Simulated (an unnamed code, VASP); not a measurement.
# Zn2P4H60C25O13F24: VASP beside the unnamed code, part 2 of 2

Wanted: the spread between two codes on one cell, functional and k mesh. The cell is taken from a series of runs on this material, whose earlier steps may have relaxed, scaled, displaced or heated it; both programs get it as it stands.

VASP 6.6.1 and the unnamed code.

So far. Step 2 (VASP: single point, PBE with D4, pair 1): The run ends at a pressure of 0.07 GPa, with forces up to 0.29 eV/Å.

## 5. VASP: single point, PBE with D4, pair 2

Level of this step: PBE with D4; plane waves and PAW (C, O, H, P, F, Zn) (VASP).

With cell and atoms fixed, the geometry can't cause a difference; cores, projectors, grids and the points listed under the comparison can. The cell compared in this pair holds 1496.08 Å³, against 1327.28 Å³ for the pair before.

The input, INCAR:

```
SYSTEM = Zn2P4H60C25O13F24
PREC = Accurate
ENCUT = 600
EDIFF = 1E-06
NELM = 120
ISMEAR = 0
SIGMA = 0.01
LREAL = Auto
ALGO = Normal
GGA = PE
IVDW = 13
NBANDS = 320
LORBIT = 11
LWAVE = .FALSE.
LCHARG = .FALSE.
ISIF = 2
LASPH = .TRUE.
GGA_COMPAT = .FALSE.
EFERMI = MIDGAP
NCORE = 4
```

The input, POSCAR:

```
Zn2P4H60C25O13F24
1.0
   11.4371500000      0.0000000000      0.0000000000
    0.0000000000     11.4371500000      0.0000000000
    0.0000000000      0.0000000000     11.4371500000
C O H P F Zn
25 13 60 4 24 2
Direct
    0.7241200000      0.8527800000      0.7775900000
    0.6397200000      0.8032200000      0.6931200000
    0.6428900000      0.6392200000      0.5641200000
    0.4716500000      0.6185300000      0.4538600000
    0.5238500000      0.6683600000      0.3409000000
    0.5995700000      0.2663000000      0.5112600000
    0.6613300000      0.3009700000      0.3203500000
    0.7142800000      0.3981700000      0.2504500000
    0.8771900000      0.5232100000      0.2331400000
    0.4178000000      0.1290200000      0.9089600000
    0.4671200000      0.9423600000      0.9783000000
    0.4419400000      0.8290200000      0.0325500000
    0.3262400000      0.6649700000      0.9952600000
    0.9864200000      0.7789500000      0.9627600000
    0.0496700000      0.8689800000      0.1309500000
    0.1550100000      0.9037000000      0.1995400000
    0.3171100000      0.0271000000      0.2144400000
    0.1499000000      0.4398700000      0.8732000000
    0.1422800000      0.2743100000      0.0022800000
    0.0832000000      0.1537300000      0.0152800000
    0.0809200000      0.0948000000      0.8237700000
    0.9095100000      0.1922000000      0.4970100000
    0.0080500000      0.3617700000      0.5496300000
    0.0050300000      0.4876900000      0.5829500000
    0.9666100000      0.6614700000      0.4913400000
    0.7094300000      0.7184600000      0.6271300000
    0.6942200000      0.5626400000      0.5068900000
    0.5277600000      0.6724900000      0.5466000000
    0.6833500000      0.3325400000      0.4377000000
    0.8009900000      0.4606300000      0.3132700000
[... 92 atom lines left out ...]
    0.7115800000      0.3148700000      0.9347500000
    0.7627600000      0.2297500000      0.7519700000
    0.8640900000      0.3809600000      0.8215100000
    0.7431800000      0.4094100000      0.6746100000
    0.2219900000      0.9342100000      0.9744900000
    0.8006200000      0.4457900000      0.4894000000
```

The input, KPOINTS:

```
Automatic mesh
0
Gamma
1 1 1
0 0 0
```

PAW data sets: C, O, H, P, F and Zn (PBE family, release 64).

Started as:

```bash
mpirun -np 16 vasp_gam
```

Numbers of over 12 decimals in the logs are rounded to 6 here.

The program printed:

```text
[... set-up lines as in an earlier step ...]
 entering main loop
       N       E                     dE             d eps       ncg     rms          rms(c)
DAV:   1     0.470524505296E+04    0.47052E+04   -0.26232E+05   640   0.153E+03
DAV:   2    -0.131247373862E+03   -0.48365E+04   -0.45243E+04   760   0.373E+02
DAV:   3    -0.702960270065E+03   -0.57171E+03   -0.56492E+03   752   0.144E+02
DAV:   4    -0.722142280331E+03   -0.19182E+02   -0.19050E+02   800   0.302E+01
[...]
DAV:  19    -0.665960530712E+03    0.40103E-05   -0.17166E-05   872   0.127E-02    0.424E-03
DAV:  20    -0.665960529122E+03    0.15902E-05   -0.12965E-06   576   0.102E-02    0.231E-03
DAV:  21    -0.665960528851E+03    0.27095E-06   -0.22477E-06   616   0.528E-03
   1 F= -.67235838E+03 E0= -.67235838E+03  d E =0.000000E+00
```

From OUTCAR (step 5):

```text
  FREE ENERGIE OF THE ION-ELECTRON SYSTEM (eV)
  ---------------------------------------------------
  free  energy   TOTEN  =      -672.3583752343 eV

  energy  without entropy=     -672.3583752343  energy(sigma->0) =     -672.35837523
```

The run ends at a pressure of 4.01 GPa, with forces up to 5.1 eV/Å.

## 6. The unnamed code: single point, PBE with D4, pair 2

The same cell, functional and mesh now go to the unnamed code, which takes its cutoff from its data sets.

The cell is taken from a series of runs on this material, whose earlier steps may have relaxed, scaled, displaced or heated it; both programs get it as it stands.

The input, input.yaml:

```yaml
crystal:
  lattice:
    - [11.43715, 0.0, 0.0]
    - [0.0, 11.43715, 0.0]
    - [0.0, 0.0, 11.43715]
  atoms:
    - { symbol: C, position: [0.72412, 0.85278, 0.77759] }
    - { symbol: C, position: [0.63972, 0.80322, 0.69312] }
    - { symbol: O, position: [0.70943, 0.71846, 0.62713] }
    - { symbol: C, position: [0.64289, 0.63922, 0.56412] }
    - { symbol: O, position: [0.69422, 0.56264, 0.50689] }
    - { symbol: O, position: [0.52776, 0.67249, 0.5466] }
    - { symbol: C, position: [0.47165, 0.61853, 0.45386] }
    - { symbol: C, position: [0.52385, 0.66836, 0.3409] }
    - { symbol: H, position: [0.81858, 0.86969, 0.74706] }
    - { symbol: H, position: [0.68324, 0.93446, 0.8028] }
    - { symbol: H, position: [0.72699, 0.80793, 0.86178] }
    - { symbol: H, position: [0.60871, 0.87179, 0.62992] }
    - { symbol: H, position: [0.5701, 0.76155, 0.74177] }
    - { symbol: H, position: [0.37083, 0.61271, 0.45321] }
    - { symbol: H, position: [0.50322, 0.52756, 0.45237] }
    - { symbol: H, position: [0.61622, 0.64833, 0.33056] }
    - { symbol: H, position: [0.49203, 0.61179, 0.26892] }
    - { symbol: H, position: [0.4988, 0.75573, 0.31419] }
    - { symbol: C, position: [0.59957, 0.2663, 0.51126] }
    - { symbol: O, position: [0.68335, 0.33254, 0.4377] }
    - { symbol: C, position: [0.66133, 0.30097, 0.32035] }
    - { symbol: C, position: [0.71428, 0.39817, 0.25045] }
    - { symbol: O, position: [0.80099, 0.46063, 0.31327] }
    - { symbol: C, position: [0.87719, 0.52321, 0.23314] }
    - { symbol: H, position: [0.55479, 0.20272, 0.45424] }
    - { symbol: H, position: [0.53786, 0.3276, 0.55939] }
    - { symbol: H, position: [0.64187, 0.21606, 0.58207] }
    - { symbol: H, position: [0.56677, 0.2962, 0.30034] }
    - { symbol: H, position: [0.69588, 0.21682, 0.30342] }
    - { symbol: H, position: [0.64312, 0.45709, 0.22319] }
[... 92 atom lines left out ...]
    - { symbol: F, position: [0.71158, 0.31487, 0.93475] }
    - { symbol: F, position: [0.76276, 0.22975, 0.75197] }
    - { symbol: F, position: [0.86409, 0.38096, 0.82151] }
    - { symbol: F, position: [0.74318, 0.40941, 0.67461] }
    - { symbol: Zn, position: [0.22199, 0.93421, 0.97449] }
    - { symbol: Zn, position: [0.80062, 0.44579, 0.4894] }
kpoints:
  mp_grid: { grid: [1, 1, 1] }
hamiltonian:
  xc: pbe
  dispersion: d4
scf:
  occupations: { method: fixed }
output:
  forces: true
  stress: true
  populations: true
  dos:
    method: { smearing: { sigma: 0.1 } }
    de: 0.1
    projected: { site_lists: { C: [C], F: [F], H: [H], O: [O], P: [P] } }
  eigenvalues: true
```

Started as:

```bash
dft run input.yaml --threads 4 --pin off --max-ram 8192MiB --backend cpu --events-out ev --progress --plain --runs-dir out
```

The program printed:

```text
[...]
Crystal: 128 atoms, lattice volume = 1496.075 Å³
Basis set: ecut = 420 eV, 29279 PW (Γ), exchange–correlation on 160×160×160 points (8 copies of the dense FFT grid, shifted against one another)
Bands: 353, of which v1, the nominal top of the filled ones, is band 225 counted from 1 (224 counted from 0)
Symmetry: 1 space group operations
[...]
k-points: 1
[...]
--- Löwdin populations: 128 sites ---
  site symbol       q [e]
     0      C      4.4488
     1      C      4.0403
     2      O      6.2558
     3      C      3.2791
     4      O      6.5082
     5      O      6.2227
     6      C      4.0391
     7      C      4.4679
[...]
124      F      7.4786
   125      F      7.5166
   126     Zn     10.4470
   127     Zn     10.4329
  spilling = 0.012112 (of n_electrons = 450.000000)
[key lines of the parts left out:]
SCF converged after 10 iterations
Free energy (F): -43672.463728 eV
Fermi energy:    -0.704629 eV
P = ⅓ Tr σ = 3.9096 GPa (39.096 kbar)
```

Elapsed: 20 s, on 4 threads of Arm Neoverse V2, shared host; peak memory 1.9 GiB.

## 7. Comparison

The two programs side by side:

```tsv
quantity	unnamed code	VASP	difference
pressure (GPa)	3.91	4.01	-0.10
gap on the k mesh (eV)	4.072	4.056	+0.016
```

Forces on 10 of the 128 atoms, those with the largest forces and the largest differences (eV/Å; atoms numbered as in POSCAR):

```tsv
atom	unnamed code x, y, z	VASP x, y, z
C3	0.210, 2.269, -1.051	0.135, 2.351, -0.938
C4	-0.409, -1.857, -2.742	-0.521, -1.898, -2.836
C18	1.207, -1.818, 3.301	1.224, -1.720, 3.257
C25	-2.036, 1.783, 3.428	-2.014, 1.881, 3.390
O27	-2.658, 2.153, 1.075	-2.563, 1.993, 0.936
O28	2.455, 0.446, 2.847	2.403, 0.526, 2.918
O29	-2.793, -2.093, 1.255	-2.769, -2.067, 1.316
O33	-3.116, -1.786, 1.808	-3.081, -1.807, 1.773
P99	2.479, -4.022, -2.163	2.436, -3.996, -2.088
F114	-0.354, 2.409, -3.158	-0.455, 2.452, -3.175
```

The forces differ by 44 meV/Å r.m.s., which is 3.8 % of the r.m.s. force of 1.136 eV/Å (both taken over all components). A gap on the mesh is an upper bound, since the band edges may lie between its points.

## 8. Outcome

```
r.m.s. force difference (single point, PBE with D4, pair 1) : 43 meV/Å
r.m.s. force difference (single point, PBE with D4, pair 2) : 3.8 % of the r.m.s. force
```

What this shows: The r.m.s. force difference is 43 meV/Å (single point, PBE with D4, pair 1), beyond the 12 meV/Å picked in this series as the mark of a large difference. What causes the difference of the single point, PBE with D4, pair 1 pair stays open here. What causes the difference of the single point, PBE with D4, pair 2 pair stays open here. Such differences can come from data sets, numerical settings and the points named under the comparisons, not from the functional's error against experiment.

[Lines on the potential files, build, host, timing and source positions are cut from VASP's logs without a mark.]

[Logs are printed without paths, hosts, clocks, repeated set-up lines and the standing remarks that a program may print on its own settings, such as how far it seeks lower states.]

[Hosts, paths, dates, database ids (printed as entryN), source tags and the programs' standing remarks are cut or masked in the printed files.]

[VASP runs that did not converge can be left out without a line of their own.]
